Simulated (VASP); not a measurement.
# TePbSe in VASP: a series of runs

Runs on TePbSe. Level: PBE. Tasks: single point.

Everything below comes from runs of VASP 6.6.1. Logs are shortened: lines on timing, memory, paths and dates and some standing lists are left out, and cuts for length are marked.

### 1 Starting point

The cell holds a slab with vacuum, 3 atoms: a = 3.911 Å, b = 3.911 Å, c = 16.160 Å, α = 90.00°, β = 90.00°, γ = 120.00°.

The cell was built by a generator and needn't be a form met in nature.

### 2 Single point, PBE

INCAR reads:

```
PREC = Accurate
ENCUT = 520
EDIFF = 1E-7
ISMEAR = -1
SIGMA = 0.05
LREAL = F
LASPH = T
NELM = 100
ALGO = Normal
ISIF = 2
LWAVE = F
LCHARG = F
GGA = PE
NBANDS = 20
```

KPOINTS reads:

```
regular mesh
0
Gamma
  7 7 1
```

POSCAR reads:

```
TePbSe
1.0
    3.9111514717      0.0000000000      0.0000000000
   -1.9555757358      3.3871565325      0.0000000000
    0.0000000000      0.0000000000     16.1600000000
Pb Se Te
1 1 1
Direct
    0.0000000000      0.0000000000      0.5149890004
    0.3333333333      0.6666666667      0.6185782025
    0.6666666667      0.3333333333      0.3664327971
```

Potentials or basis: VASP PAW PBE potentials, release 64 (Pb_d, Se, Te).

On the command line:

```bash
$ cat potpaw_PBE.64/Pb_d/POTCAR potpaw_PBE.64/Se/POTCAR potpaw_PBE.64/Te/POTCAR > POTCAR
$ mpirun -np 1 vasp_std > vasp.out
```

OUTCAR:

```text
PREC = Accurate
   ENCUT = 520
   EDIFF = 1E-7
   ISMEAR = -1
   LREAL = F
   LASPH = T
   NELM = 100
   ISIF = 2
   GGA = PE

 ion  position               nearest neighbor table
   1  0.000  0.000  0.515-   2 2.81   2 2.81   2 2.81   3 3.30   3 3.30   3 3.30
   2  0.333  0.667  0.619-   1 2.81   1 2.81   1 2.81
   3  0.667  0.333  0.366-   1 3.30   1 3.30   1 3.30

  LATTYP: Found a hexagonal cell.
 ALAT       =     3.9111514717
 C/A-ratio  =     4.1317755441

  Lattice vectors:

 A1 = (   3.9111514717,   0.0000000000,   0.0000000000)
 A2 = (  -1.9555757358,   3.3871565325,   0.0000000000)
 A3 = (   0.0000000000,   0.0000000000,  16.1600000000)

Analysis of symmetry for initial positions (statically):
=====================================================================
 Subroutine PRICEL returns:
 Original cell was already a primitive cell.

 Routine SETGRP: Setting up the symmetry group for a
 hexagonal supercell.

 Subroutine GETGRP returns: Found  6 space group operations
 (whereof  6 operations were pure point group operations)
 out of a pool of 24 trial point group operations.

The static configuration has the point symmetry C_3v.

Analysis of symmetry for dynamics (positions and initial velocities):
=====================================================================
 Subroutine PRICEL returns:
 Original cell was already a primitive cell.

 Routine SETGRP: Setting up the symmetry group for a
 hexagonal supercell.

 Subroutine GETGRP returns: Found  6 space group operations
 (whereof  6 operations were pure point group operations)
 out of a pool of 24 trial point group operations.

The dynamic configuration has the point symmetry C_3v.

 Subroutine INISYM returns: Found  6 space group operations
 (whereof  6 operations are pure point group operations),
 and found     1 'primitive' translations

----------------------------------------------------------------------------------------

                                     Primitive cell

  volume of cell :     214.0825

  direct lattice vectors                    reciprocal lattice vectors
     3.911151472  0.000000000  0.000000000     0.255679180  0.147616443  0.000000000
    -1.955575736  3.387156533  0.000000000     0.000000000  0.295232886  0.000000000
     0.000000000  0.000000000 16.160000000     0.000000000  0.000000000  0.061881188

  length of vectors
     3.911151472  3.911151472 16.160000000     0.295232886  0.295232886  0.061881188

  position of ions in fractional coordinates (direct lattice)
     0.000000000  0.000000000  0.514989000
     0.333333333  0.666666667  0.618578202
     0.666666667  0.333333333  0.366432797

  ion indices of the primitive-cell ions
   primitive index   ion index
                 1           1
                 2           2
                 3           3

----------------------------------------------------------------------------------------

 KPOINTS: regular mesh

Automatic generation of k-mesh.
 Grid dimensions read from file:
 generate k-points for:    7    7    1

 Generating k-lattice:

  Cartesian coordinates                     Fractional coordinates (reciprocal lattice)
     0.036525597  0.021088063  0.000000000     0.142857143 -0.000000000  0.000000000
     0.000000000  0.042176127  0.000000000     0.000000000  0.142857143  0.000000000
     0.000000000  0.000000000  0.061881188     0.000000000  0.000000000  1.000000000

  Length of vectors
     0.042176127  0.042176127  0.061881188

  Shift w.r.t. Gamma in fractional coordinates (k-lattice)
     0.000000000  0.000000000  0.000000000

 Subroutine IBZKPT returns following result:
 ===========================================

 Found      8 irreducible k-points:

 Following reciprocal coordinates:
            Coordinates               Weight
  0.000000  0.000000  0.000000      1.000000
  0.142857  0.000000  0.000000      6.000000
  0.285714  0.000000  0.000000      6.000000
  0.428571  0.000000  0.000000      6.000000
  0.142857  0.142857  0.000000      6.000000
  0.285714  0.142857  0.000000     12.000000
  0.428571  0.142857  0.000000      6.000000
  0.285714  0.285714  0.000000      6.000000
   k-points           NKPTS =      8   k-points in BZ     NKDIM =      8   number of bands    NBANDS=     20
   number of dos      NEDOS =    301   number of ions     NIONS =      3
   total plane-waves  NPLWV = 108000
   dimension x,y,z NGX =    30 NGY =   30 NGZ =  120
   dimension x,y,z NGXF=    60 NGYF=   60 NGZF=  240
   ions per type =               1   1   1
   NGX,Y,Z   is equivalent  to a cutoff of  12.75, 12.75, 12.34 a.u.
   NGXF,Y,Z  is equivalent  to a cutoff of  25.50, 25.50, 24.69 a.u.
 SYSTEM =  unknown system
   PREC   = accura    normal or accurate (medium, high low for compatibility)
   ISTART =      0    job   : 0-new  1-cont  2-samecut
   ICHARG =      2    charge: 1-file 2-atom 10-const
   ISPIN  =      1    spin polarized calculation?
   LNONCOLLINEAR =      F non collinear calculations
   LSORBIT =      F    spin-orbit coupling
   LASPH  =      T    aspherical Exc in radial PAW
   ENCUT  =  520.0 eV  38.22 Ry    6.18 a.u.   7.27  7.27 30.05*2*pi/ulx,y,z
   NELM   =    100;   NELMIN=  2; NELMDL= -5     # of ELM steps
   EDIFF  = 0.1E-06   stopping-criterion for ELM
   LREAL  =      F    real-space projection
   EDIFFG = 0.1E-05   stopping-criterion for IOM
   NSW    =      0    number of steps for IOM
   IBRION =     -1    ionic relax: 0-MD 1-quasi-New 2-CG
   NFREE  =      0    steps in history (QN), initial steepest desc. (CG)
   ISIF   =      2    stress and relaxation
   ISYM   =      2    0-nonsym 1-usesym 2-fastsym
   POTIM  = 0.5000    time-step for ionic-motion
   TEBEG  =    0.0;   TEEND  =   0.0 temperature during run
   PSTRESS=    0.0 pullay stress
   NELECT =      26.0000    total number of electrons
   NUPDOWN=      -1.0000    fix difference up-down
   EMIN   =  10.00;   EMAX   =-10.00  energy-range for DOS
   EFERMI =   0.00;   METHOD = LEGACY
   ISMEAR =    -1;   SIGMA  =   0.05  broadening in eV -4-tet -1-fermi 0-gaus
   EFERMI_NEDOS =   21; number of points for ismear=-14 and -15
   IALGO  =     38    algorithm
   IMIX   =      4    mixing-type and parameters
     AMIX     =   0.40;   BMIX     =  1.00
     AMIX_MAG =   1.60;   BMIX_MAG =  1.00
  volume/ion in A,a.u.               =      71.36       481.57
  Fermi-wavevector in a.u.,A,eV,Ry     =   0.810722  1.532043  8.942713  0.657271
  Thomas-Fermi vector in A             =   1.919950
   LORBIT       =      0    0 simple, 1 ext, 2 COOP (PROOUT), +10 PAW based schemes
   GGA     = PE    functional components
   LHFCALC =     F    Hartree Fock is set to
   AEXX    =    0.0000 exact exchange contribution
   IVDW    =     0    specifies the selected vdW correction
   LEPSILON=     F    determine dielectric tensor
   LRPA    =     F    only Hartree local field effects (RPA)
 non-spin polarized calculation
  energy-cutoff  :      520.00
  volume of cell :      214.08
 maximum number of plane-waves:      5803
 NGX is ok and might be reduce to    30
   NGX = 15   NGY = 15   NGZ = 61

 number of electron      26.0000000 magnetization

 Free energy of the ion-electron system (eV)
  ---------------------------------------------------
  ext. energy  EPLUGINS =         0.00000000
  ---------------------------------------------------
  free energy    TOTEN  =       -10.04035593 eV

  energy without entropy =      -10.01321920  energy(sigma->0) =      -10.02678756

 E-fermi :  -1.0704     XC(G=0):  -4.7157

 val. band max:       -1.1355801772   @ k =   0.1429   0.1429   0.0000
 cond. band min:      -1.0597909579   @ k =   0.4286   0.0000   0.0000
 fundamental gap:      0.0757892193
 Fermi energy:        -1.0703543715

 k-point     1 :       0.0000    0.0000    0.0000
  band No.  band energies     occupation
      1     -17.6238      2.00000
      2     -17.6238      2.00000
      3     -17.5693      2.00000
      4     -17.5323      2.00000
      5     -17.5323      2.00000
      6     -14.2907      2.00000
[... 12 lines left out ...]
     19       4.2638      0.00000
     20       5.3546      0.00000

 k-point     2 :       0.1429    0.0000    0.0000
  band No.  band energies     occupation
      1     -17.6408      2.00000
      2     -17.6065      2.00000
      3     -17.5588      2.00000
      4     -17.5474      2.00000
      5     -17.5339      2.00000
      6     -14.1022      2.00000
[... 12 lines left out ...]
     19       4.4279      0.00000
     20       5.7677      0.00000

 k-point     3 :       0.2857    0.0000    0.0000
  band No.  band energies     occupation
      1     -17.6877      2.00000
      2     -17.5795      2.00000
      3     -17.5738      2.00000
      4     -17.5308      2.00000
      5     -17.5255      2.00000
      6     -13.6130      2.00000
[... 12 lines left out ...]
     19       4.7649      0.00000
     20       5.2305      0.00000

 k-point     4 :       0.4286    0.0000    0.0000
  band No.  band energies     occupation
      1     -17.7285      2.00000
      2     -17.5963      2.00000
      3     -17.5640      2.00000
      4     -17.5114      2.00000
      5     -17.5019      2.00000
      6     -13.1149      2.00000
[... 12 lines left out ...]
     19       5.6081      0.00000
     20       6.2250      0.00000

 k-point     5 :       0.1429    0.1429    0.0000
  band No.  band energies     occupation
      1     -17.6668      2.00000
      2     -17.5907      2.00000
      3     -17.5672      2.00000
      4     -17.5436      2.00000
      5     -17.5267      2.00000
      6     -13.7609      2.00000
[... 12 lines left out ...]
     19       4.9516      0.00000
     20       5.8112      0.00000

 k-point     6 :       0.2857    0.1429    0.0000
  band No.  band energies     occupation
      1     -17.7037      2.00000
      2     -17.5829      2.00000
      3     -17.5770      2.00000
      4     -17.5345      2.00000
      5     -17.5040      2.00000
      6     -13.2456      2.00000
[... 12 lines left out ...]
     19       5.4090      0.00000
     20       5.9746      0.00000

 k-point     7 :       0.4286    0.1429    0.0000
  band No.  band energies     occupation
      1     -17.7210      2.00000
      2     -17.5873      2.00000
      3     -17.5783      2.00000
      4     -17.5179      2.00000
      5     -17.4999      2.00000
      6     -12.9654      2.00000
[... 12 lines left out ...]
     19       6.2639      0.00000
     20       6.5489      0.00000

 k-point     8 :       0.2857    0.2857    0.0000
  band No.  band energies     occupation
      1     -17.7023      2.00000
      2     -17.5976      2.00000
      3     -17.5645      2.00000
      4     -17.5402      2.00000
      5     -17.5014      2.00000
      6     -12.9064      2.00000
[... 12 lines left out ...]
     19       6.7176      0.00000
     20       7.0565      0.00000

------------------------ aborting loop because EDIFF is reached ----------------------------------------

  FORCE on cell =-STRESS in cart. coord.  units (eV):
  Direction    XX          YY          ZZ          XY          YZ          ZX
  --------------------------------------------------------------------------------------
  -------------------------------------------------------------------------------------
  Total        0.3057949      0.3057949     -0.3666410      0.0000000      0.0000000      0.0000000
  in kB        2.2885452      2.2885452     -2.7439129      0.0000000      0.0000000      0.0000000
  external PRESSURE =       0.6110592 kB  Pullay stress =       0.0000000 kB

 VOLUME and BASIS-vectors are now :
 -----------------------------------------------------------------------------
  energy-cutoff  :      520.00
  volume of cell :      214.08
      direct lattice vectors                 reciprocal lattice vectors
     3.911151472  0.000000000  0.000000000     0.255679180  0.147616443  0.000000000
    -1.955575736  3.387156533  0.000000000     0.000000000  0.295232886  0.000000000
     0.000000000  0.000000000 16.160000000     0.000000000  0.000000000  0.061881188

 POSITION                                       TOTAL-FORCE (eV/Angst)
 -----------------------------------------------------------------------------------
      0.00000      0.00000      8.32222         0.000000      0.000000     -0.171965
     -0.00000      2.25810      9.99622        -0.000000      0.000000      0.015586
      1.95558      1.12905      5.92155        -0.000000      0.000000      0.156379
 -----------------------------------------------------------------------------------
    total drift:                                0.000000     -0.000000     -0.000045

  FREE ENERGIE OF THE ION-ELECTRON SYSTEM (eV)
  ---------------------------------------------------
  free  energy   TOTEN  =       -10.0403559339 eV

  energy  without entropy=      -10.0132191953  energy(sigma->0) =      -10.02678756
```

Wall time 38 s (1 thread of AMD EPYC 9R45 (Zen 5), shared host); peak memory 0.31 GiB.

What came out:

```
Free energy            : -10.0404 eV
Largest force          : 0.172 eV/Å
Band gap on the k mesh : none (metal or under the smearing width)
```

Forces on the atoms (eV/Å):
```
Pb   0.000  0.000 -0.172
Se   0.000  0.000  0.016
Te   0.000  0.000  0.156
```

Levels at points of the mesh, in eV from the Fermi level:
```tsv
k point	band 9	band 10	band 11	band 12	band 13	band 14	band 15	band 16	band 17	band 18
(0.00, 0.00, 0.00)	-2.12	-0.49	-0.49	0.17	0.98	0.98	3.26	4.53	4.53	4.93
```

The run has no spin-orbit coupling, so splittings on Pb, Te are missing.

### 3 Single point, PBE

This run uses another cell than the first one, of 75.79 Å³/atom, 1.062 times its volume.

INCAR reads:

```
SYSTEM = TePbSe
ALGO = Normal ; EDIFF = 1E-7
ENCUT = 520 ; GGA = PE
ISIF = 2 ; ISMEAR = -1
LASPH = .TRUE. ; LCHARG = .FALSE.
LREAL = .FALSE. ; LWAVE = .FALSE.
NBANDS = 20 ; NELM = 60
PREC = Accurate ; SIGMA = 0.05
```

KPOINTS reads:

```
k-points
0
G
  7 7 1
  0 0 0
```

POSCAR reads:

```
TePbSe
1.0
    4.0306059134      0.0000000000      0.0000000000
   -2.0153029567      3.4906071137      0.0000000000
    0.0000000000      0.0000000000     16.1600000000
Pb Se Te
1 1 1
Direct
    0.0000000000      0.0000000000      0.5095979966
    0.3333333333      0.6666666667      0.6114270288
    0.6666666667      0.3333333333      0.3789749746
```

Potentials or basis: VASP PAW PBE potentials, release 64 (Pb_d, Se, Te).

On the command line:

```bash
$ cat potpaw_PBE.64/Pb_d/POTCAR potpaw_PBE.64/Se/POTCAR potpaw_PBE.64/Te/POTCAR > POTCAR
$ mpirun -np 1 vasp_std > vasp.out
```

Wall time 37 s (1 thread of AMD EPYC 9R45 (Zen 5), shared host); peak memory 0.31 GiB.

The run converged. Its results:

```
Free energy            : -10.0677 eV
Largest force          : 0.010 eV/Å
Band gap on the k mesh : none (metal or under the smearing width)
```

Forces in eV/Å, atoms in the order of the input:
```
Pb   0.000  0.000 -0.010
Se   0.000  0.000  0.004
Te   0.000  0.000  0.006
```

Levels at points of the mesh, in eV from the Fermi level:
| k point | band 9 | band 10 | band 11 | band 12 | band 13 | band 14 | band 15 | band 16 | band 17 | band 18 |
| --- | --- | --- | --- | --- | --- | --- | --- | --- | --- | --- |
| (0.00, 0.00, 0.00) | -1.74 | -0.75 | -0.75 | 0.17 | 0.50 | 0.50 | 3.03 | 4.07 | 4.07 | 4.86 |

Spin-orbit coupling is left out, which matters for the levels of Pb, Te.
